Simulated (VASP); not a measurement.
# YbRu (Fm-3m) in VASP: notebook

Aim: see how the results for YbRu move with the level of theory and the settings. Levels: RPBE, PBE. Tasks: relaxation of the atoms, relaxation of cell and atoms.

Program: VASP 6.6.1. These are calculated values, not measurements. Logs are shortened: lines on timing, memory, paths and dates and some standing lists are left out, and cuts for length are marked.

### 1 The crystal as given

Symmetry: Fm-3m, No. 225, cubic system. The conventional cell has a = 5.549 Å, b = 5.549 Å, c = 5.549 Å, α = 90.00°, β = 90.00°, γ = 90.00°. Yb (site symmetry m-3m) is surrounded by 6 Ru at 2.77 Å. Ru (site symmetry m-3m) is surrounded by 6 Yb at 2.77 Å.

The cell was built by a generator and needn't be a form met in nature.

### 2 Relaxation of the atoms, RPBE, collinear spin, ferromagnetic start

Input file INCAR:

```
SYSTEM = YbRu
PREC = Accurate
ENCUT = 520
EDIFF = 1E-6
ISMEAR = 1
SIGMA = 0.1
LREAL = .FALSE.
LASPH = .TRUE.
NELM = 120
ALGO = Normal
ISIF = 2
LWAVE = .FALSE.
LCHARG = .FALSE.
ISPIN = 2
MAGMOM = 1 1
LORBIT = 11
LMAXMIX = 6
GGA = RP
IBRION = 2
NSW = 40
EDIFFG = -0.01
```

Input file KPOINTS:

```
regular mesh
0
G
  8 8 8
  0 0 0
```

Input file POSCAR:

```
YbRu
1.0
    0.0000000000      2.7745200000      2.7745200000
    2.7745200000      0.0000000000      2.7745200000
    2.7745200000      2.7745200000      0.0000000000
Yb Ru
1 1
Direct
    0.5000000000      0.5000000000      0.5000000000
    0.0000000000      0.0000000000      0.0000000000
```

Potentials or basis: VASP PAW PBE potentials, release 64 (Yb, Ru_pv).

On the command line:

```
cat potpaw_PBE.64/Yb/POTCAR potpaw_PBE.64/Ru_pv/POTCAR > POTCAR
mpirun -np 1 vasp_std > vasp.out
```

OUTCAR:

```text
SYSTEM = YbRu
   PREC = Accurate
   ENCUT = 520
   EDIFF = 1E-6
   ISMEAR = 1
   LREAL = .FALSE.
   LASPH = .TRUE.
   NELM = 120
   ISIF = 2
   ISPIN = 2
   LORBIT = 11
   GGA = RP
   IBRION = 2
   NSW = 40
   EDIFFG = -0.01

 ion  position               nearest neighbor table
   1  0.500  0.500  0.500-   2 2.77   2 2.77   2 2.77   2 2.77   2 2.77   2 2.77
   2  0.000  0.000  0.000-   1 2.77   1 2.77   1 2.77   1 2.77   1 2.77   1 2.77

  LATTYP: Found a face centered cubic cell.
 ALAT       =     5.5490400000

  Lattice vectors:

 A1 = (   0.0000000000,   2.7745200000,   2.7745200000)
 A2 = (   2.7745200000,   0.0000000000,   2.7745200000)
 A3 = (   2.7745200000,   2.7745200000,   0.0000000000)

Analysis of symmetry for initial positions (statically):
=====================================================================
 Subroutine PRICEL returns:
 Original cell was already a primitive cell.

 Routine SETGRP: Setting up the symmetry group for a
 face centered cubic supercell.

 Subroutine GETGRP returns: Found 48 space group operations
 (whereof 48 operations were pure point group operations)
 out of a pool of 48 trial point group operations.

The static configuration has the point symmetry O_h .

Analysis of symmetry for dynamics (positions and initial velocities):
=====================================================================
 Subroutine PRICEL returns:
 Original cell was already a primitive cell.

 Routine SETGRP: Setting up the symmetry group for a
 face centered cubic supercell.

 Subroutine GETGRP returns: Found 48 space group operations
 (whereof 48 operations were pure point group operations)
 out of a pool of 48 trial point group operations.

The dynamic configuration has the point symmetry O_h .

Analysis of structural, dynamic, and magnetic symmetry:
=====================================================================
 Subroutine PRICEL returns:
 Original cell was already a primitive cell.

 Routine SETGRP: Setting up the symmetry group for a
 face centered cubic supercell.

 Subroutine GETGRP returns: Found 48 space group operations
 (whereof 48 operations were pure point group operations)
 out of a pool of 48 trial point group operations.

The overall configuration has the point symmetry O_h .

 Subroutine INISYM returns: Found 48 space group operations
 (whereof 48 operations are pure point group operations),
 and found     1 'primitive' translations

----------------------------------------------------------------------------------------

                                     Primitive cell

  volume of cell :      42.7163

  direct lattice vectors                    reciprocal lattice vectors
     0.000000000  2.774520000  2.774520000    -0.180211352  0.180211352  0.180211352
     2.774520000  0.000000000  2.774520000     0.180211352 -0.180211352  0.180211352
     2.774520000  2.774520000  0.000000000     0.180211352  0.180211352 -0.180211352

  length of vectors
     3.923763813  3.923763813  3.923763813     0.312135218  0.312135218  0.312135218

  position of ions in fractional coordinates (direct lattice)
     0.500000000  0.500000000  0.500000000
     0.000000000  0.000000000  0.000000000

  ion indices of the primitive-cell ions
   primitive index   ion index
                 1           1
                 2           2

----------------------------------------------------------------------------------------

 KPOINTS: regular mesh

Automatic generation of k-mesh.
 Grid dimensions read from file:
 generate k-points for:    8    8    8

 Generating k-lattice:

  Cartesian coordinates                     Fractional coordinates (reciprocal lattice)
    -0.022526419  0.022526419  0.022526419     0.125000000  0.000000000  0.000000000
     0.022526419 -0.022526419  0.022526419     0.000000000  0.125000000  0.000000000
     0.022526419  0.022526419 -0.022526419     0.000000000  0.000000000  0.125000000

  Length of vectors
     0.039016902  0.039016902  0.039016902

  Shift w.r.t. Gamma in fractional coordinates (k-lattice)
     0.000000000  0.000000000  0.000000000

 Subroutine IBZKPT returns following result:
 ===========================================

 Found     29 irreducible k-points:

 Following reciprocal coordinates:
            Coordinates               Weight
  0.000000  0.000000  0.000000      1.000000
  0.125000  0.000000  0.000000      8.000000
  0.250000  0.000000  0.000000      8.000000
  0.375000  0.000000  0.000000      8.000000
  0.500000  0.000000  0.000000      4.000000
  0.125000  0.125000  0.000000      6.000000
[... 16 lines left out ...]
  0.500000  0.250000  0.125000     48.000000
 -0.375000  0.250000  0.125000     24.000000
 [... further k-points ...]
   k-points           NKPTS =     29   k-points in BZ     NKDIM =     29   number of bands    NBANDS=     24
   number of dos      NEDOS =    301   number of ions     NIONS =      2
   total plane-waves  NPLWV =  27000
   dimension x,y,z NGX =    30 NGY =   30 NGZ =   30
   dimension x,y,z NGXF=    60 NGYF=   60 NGZF=   60
   ions per type =               1   1
   NGX,Y,Z   is equivalent  to a cutoff of  12.71, 12.71, 12.71 a.u.
   NGXF,Y,Z  is equivalent  to a cutoff of  25.42, 25.42, 25.42 a.u.
 SYSTEM =  YbRu
   PREC   = accura    normal or accurate (medium, high low for compatibility)
   ISTART =      0    job   : 0-new  1-cont  2-samecut
   ICHARG =      2    charge: 1-file 2-atom 10-const
   ISPIN  =      2    spin polarized calculation?
   LNONCOLLINEAR =      F non collinear calculations
   LSORBIT =      F    spin-orbit coupling
   LASPH  =      T    aspherical Exc in radial PAW
   ENCUT  =  520.0 eV  38.22 Ry    6.18 a.u.   7.30  7.30  7.30*2*pi/ulx,y,z
   NELM   =    120;   NELMIN=  2; NELMDL= -5     # of ELM steps
   EDIFF  = 0.1E-05   stopping-criterion for ELM
   LREAL  =      F    real-space projection
   EDIFFG = -.1E-01   stopping-criterion for IOM
   NSW    =     40    number of steps for IOM
   IBRION =      2    ionic relax: 0-MD 1-quasi-New 2-CG
   NFREE  =      1    steps in history (QN), initial steepest desc. (CG)
   ISIF   =      2    stress and relaxation
   ISYM   =      2    0-nonsym 1-usesym 2-fastsym
   POTIM  = 0.5000    time-step for ionic-motion
   TEBEG  =    0.0;   TEEND  =   0.0 temperature during run
   PSTRESS=    0.0 pullay stress
   NELECT =      38.0000    total number of electrons
   NUPDOWN=      -1.0000    fix difference up-down
   EMIN   =  10.00;   EMAX   =-10.00  energy-range for DOS
   EFERMI =   0.00;   METHOD = LEGACY
   ISMEAR =     1;   SIGMA  =   0.10  broadening in eV -4-tet -1-fermi 0-gaus
   EFERMI_NEDOS =   21; number of points for ismear=-14 and -15
   IALGO  =     38    algorithm
   IMIX   =      4    mixing-type and parameters
     AMIX     =   0.40;   BMIX     =  1.00
     AMIX_MAG =   1.60;   BMIX_MAG =  1.00
  volume/ion in A,a.u.               =      21.36       144.13
  Fermi-wavevector in a.u.,A,eV,Ry     =   1.574484  2.975343 33.728828  2.478999
  Thomas-Fermi vector in A             =   2.675611
   LORBIT       =     11    0 simple, 1 ext, 2 COOP (PROOUT), +10 PAW based schemes
   GGA     = RP    functional components
   LHFCALC =     F    Hartree Fock is set to
   AEXX    =    0.0000 exact exchange contribution
   IVDW    =     0    specifies the selected vdW correction
   LEPSILON=     F    determine dielectric tensor
   LRPA    =     F    only Hartree local field effects (RPA)
 conjugate gradient relaxation of ions
 spin polarized calculation
 Methfessel and Paxton  Order N= 1 SIGMA  =   0.10
  energy-cutoff  :      520.00
  volume of cell :       42.72
 maximum number of plane-waves:      1174
 NGX is ok and might be reduce to    30
   NGX = 15   NGY = 15   NGZ = 15

 number of electron      38.0000006 magnetization       1.0279469

 Free energy of the ion-electron system (eV)
  ---------------------------------------------------
  ext. energy  EPLUGINS =         0.00000000
  ---------------------------------------------------
  free energy    TOTEN  =       -10.42539400 eV

  energy without entropy =      -10.42583018  energy(sigma->0) =      -10.42553939

 E-fermi :   4.6583     XC(G=0): -11.4779

 val. band max:        4.6475078485   @ k =   0.5000   0.3750   0.1250
 cond. band min:       4.6596027858   @ k =   0.3750   0.2500   0.1250
 fundamental gap:      0.0120949373
 Fermi energy:         4.6582607256

 spin component 1

 k-point     1 :       0.0000    0.0000    0.0000
  band No.  band energies     occupation
      1     -46.5426      1.00000
      2     -37.1325      1.00000
      3     -37.1325      1.00000
      4     -37.1325      1.00000
      5     -18.6313      1.00000
      6     -18.6313      1.00000
[... 16 lines left out ...]
     23      10.8528      0.00000
     24      13.1916      0.00000
[... 598 lines left out ...]
      2     -37.1409      1.00000
      3     -37.1396      1.00000
      4     -37.1343      1.00000
      5     -18.8144      1.00000
      6     -18.7231      1.00000
[... 16 lines left out ...]
     23       7.9465      0.00000
     24      10.8236      0.00000

 [... further k-points ...]

 spin component 2

 k-point     1 :       0.0000    0.0000    0.0000
  band No.  band energies     occupation
      1     -46.4309      1.00000
      2     -36.5481      1.00000
      3     -36.5481      1.00000
      4     -36.5481      1.00000
      5     -18.5736      1.00000
      6     -18.5736      1.00000
[... 16 lines left out ...]
     23      11.0240      0.00000
     24      13.0441      0.00000
[... 598 lines left out ...]
      2     -36.5570      1.00000
      3     -36.5555      1.00000
      4     -36.5500      1.00000
      5     -18.7595      1.00000
      6     -18.6667      1.00000
[... 16 lines left out ...]
     23       7.9698      0.00000
     24      10.8196      0.00000

 [... further k-points ...]

------------------------ aborting loop because EDIFF is reached ----------------------------------------

  FORCE on cell =-STRESS in cart. coord.  units (eV):
  Direction    XX          YY          ZZ          XY          YZ          ZX
  --------------------------------------------------------------------------------------
  -------------------------------------------------------------------------------------
  Total        1.0629818      1.0629818      1.0629818      0.0000000      0.0000000     -0.0000000
  in kB       39.8696872     39.8696872     39.8696872      0.0000000      0.0000000     -0.0000000
  external PRESSURE =      39.8696872 kB  Pullay stress =       0.0000000 kB

 VOLUME and BASIS-vectors are now :
 -----------------------------------------------------------------------------
  energy-cutoff  :      520.00
  volume of cell :       42.72
      direct lattice vectors                 reciprocal lattice vectors
     0.000000000  2.774520000  2.774520000    -0.180211352  0.180211352  0.180211352
     2.774520000  0.000000000  2.774520000     0.180211352 -0.180211352  0.180211352
     2.774520000  2.774520000  0.000000000     0.180211352  0.180211352 -0.180211352

 POSITION                                       TOTAL-FORCE (eV/Angst)
 -----------------------------------------------------------------------------------
      2.77452      2.77452      2.77452         0.000000     -0.000000      0.000000
      0.00000      0.00000      0.00000        -0.000000      0.000000      0.000000
 -----------------------------------------------------------------------------------
    total drift:                                0.000000      0.000000      0.000000

  FREE ENERGIE OF THE ION-ELECTRON SYSTEM (eV)
  ---------------------------------------------------
  free  energy   TOTEN  =       -10.4253939967 eV

  energy  without entropy=      -10.4258301850  energy(sigma->0) =      -10.42553939

 reached required accuracy - stopping structural energy minimisation

 total charge

# of ion       s       p       d       f       tot
--------------------------------------------------
    1        2.232   6.091   0.635  13.400  22.358
    2        0.337   6.056   6.323   0.000  12.716
--------------------------------------------------
tot          2.569  12.148   6.958  13.400  35.074

 magnetization (x)

# of ion       s       p       d       f       tot
--------------------------------------------------
    1       -0.005  -0.013  -0.026   0.293   0.249
    2        0.009  -0.002   0.778   0.000   0.785
--------------------------------------------------
tot          0.004  -0.014   0.752   0.293   1.034
```

Wall time 7.6 min (1 thread of Intel Xeon Platinum 8259CL at 2.50GHz (Skylake/Cascade Lake), shared host); peak memory 0.24 GiB.

Results:

```yaml
Free_energy: -10.4254 eV
Pressure_after_relaxing: 4.0 GPa
Band_gap_on_the_k_mesh: none (metal or under the smearing width)
Net_moment: 1.03 μB per cell
Site_moments: Yb +0.25; Ru +0.79 μB
Valence_electrons_inside_the_program's_atomic_spheres: Yb 22.36; Ru 12.72
```

Final structure:
```xyz
2
Lattice="0.0000 2.7745 2.7745 2.7745 0.0000 2.7745 2.7745 2.7745 0.0000" Properties=species:S:1:pos:R:3 pbc="T T T"
Yb    2.7745    2.7745    2.7745
Ru    0.0000    0.0000    0.0000
```

Levels at points of the mesh, in eV from the Fermi level:
Spin up:
| k point | band 17 | band 18 | band 19 | band 20 | band 21 | band 22 | band 23 | band 24 |
| --- | --- | --- | --- | --- | --- | --- | --- | --- |
| (0.00, 0.00, 0.00) | -0.68 | -0.68 | -0.68 | -0.68 | 6.19 | 6.19 | 6.19 | 8.53 |
| (0.50, 0.00, 0.00) | -0.40 | -0.40 | 0.01 | 0.01 | 1.47 | 2.73 | 2.73 | 6.24 |
| (0.50, 0.50, 0.00) | -0.59 | -0.59 | -0.46 | -0.46 | 1.21 | 5.26 | 6.15 | 6.15 |
Spin down:
| k point | band 14 | band 15 | band 16 | band 17 | band 18 | band 19 | band 20 | band 21 | band 22 | band 23 |
| --- | --- | --- | --- | --- | --- | --- | --- | --- | --- | --- |
| (0.00, 0.00, 0.00) | -0.54 | -0.54 | -0.54 | -0.53 | -0.40 | -0.40 | -0.40 | 6.37 | 6.37 | 6.37 |
| (0.50, 0.00, 0.00) | -0.61 | -0.42 | -0.40 | -0.04 | -0.04 | 0.44 | 0.44 | 1.88 | 2.74 | 2.74 |
| (0.50, 0.50, 0.00) | -0.47 | -0.47 | -0.47 | -0.43 | -0.38 | 0.24 | 0.24 | 1.19 | 5.54 | 6.21 |

Caveat: the relaxation stopped at its first step, so nothing moved; the PAW data sets were made with another functional, which shifts forces and pressure a little; spin-orbit coupling is left out, which moves the levels of the heavy elements; without U or exact exchange the f levels are misplaced, which can close gaps and shift moments and volumes.

[end of part 1 of 2]
